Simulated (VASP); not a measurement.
VASP runs on EuS (space group Fm-3m) share one base input (PBE GGA, plane waves, VASP's PBE PAW potentials (set 64)) and change the settings named in each case.

### POSCAR
```
EuS
1
    0.0000000000     3.0082900000     3.0082900000
    3.0082900000     0.0000000000     3.0082900000
    3.0082900000     3.0082900000     0.0000000000
Eu S
1 1
Direct
  0.0000000000   0.0000000000   0.0000000000
  0.5000000000   0.5000000000   0.5000000000
```

KPOINTS:
```
Automatic mesh
0
G
  10 10 10
```

INCAR:
```
SYSTEM = EuS
PREC = Accurate
ENCUT = 300
EDIFF = 1E-6
NELM = 100
ALGO = Normal
LREAL = .FALSE.
LASPH = .TRUE.
ISMEAR = 0
SIGMA = 0.272
GGA = PE
LMAXMIX = 6
LWAVE = .FALSE.
LCHARG = .FALSE.
ISIF = 2
ISPIN = 2
LORBIT = 11
```

POTCAR, in this order: Eu S (PBE.64 set). Program: vasp_std. The INCAR's line for the spin-polarised start is left out here.

| change | E (eV/atom) | P (GPa) |
|---|---|---|
| base run | -9.8977 | -5.59 |
| NEDOS = 601, KPOINTS 15×15×15 Γ-centred mesh | -9.8979 | -5.57 |
| NEDOS = 601, KPOINTS 15×15×15 Γ-centred mesh | -9.8979 | -5.57 |
| NEDOS = 601, KPOINTS 20×20×20 Γ-centred mesh | -9.8979 | -5.58 |
The pressures carry Pulay stress from the low 300 eV cutoff, which makes them too negative. Their agreement between k-meshes doesn't show that they are converged with the cutoff. Energies of different potentials or functionals have different zeros.  The run has a spin-polarised start. Other spin orders were not tried in this run.

The structure comes from a computed database's EuS entry, with the cell scaled; how it stands against other phases isn't given here. The cell was not relaxed at this level.
